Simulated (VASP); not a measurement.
```
CELL_PARAMETERS angstrom
      0.00000     3.05578     3.05578
      3.05578     0.00000     3.05578
      3.05578     3.05578     0.00000
ATOMIC_POSITIONS crystal
  Be 0.25000 0.25000 0.25000
  Be 0.62470 0.62470 0.62470
  Be 0.12589 0.62470 0.62470
  Be 0.62470 0.12589 0.62470
  Be 0.62470 0.62470 0.12589
  Au 0.00000 0.00000 0.00000
```

Method: PBE GGA, VASP's PBE PAW potentials (set 64) (plane waves; VASP 6.6.1). Settings: 400 eV cut-off, Gaussian smearing of 0.050 eV, potentials Be Au.

### Question
Give the energies of bands 4 to 13 at the high-symmetry points, in eV from the Fermi level.

### Answer

```csv
band,Γ,X,U,L,W
4,-7.34,-6.54,-7.08,-7.29,-7.72
5,-6.88,-6.47,-6.79,-6.43,-6.46
6,-6.88,-6.28,-6.42,-6.43,-6.28
7,-4.30,-6.28,-5.78,-6.36,-5.62
8,-1.39,-4.81,-5.38,-3.77,-5.60
9,-1.39,-4.81,-4.01,-2.61,-4.90
10,-1.39,-3.50,-2.90,-2.61,-1.31
11,1.46,-1.60,-0.40,0.80,-0.93
12,1.78,4.31,2.64,0.80,2.01
13,1.78,5.12,3.10,1.73,2.53
```

It has no gap at this level: it comes out as a metal or semimetal.

The compound is Be5Au in the sg216 structure. It was relaxed first. The electron count is odd and the run is not spin-polarised, which forces a metal.
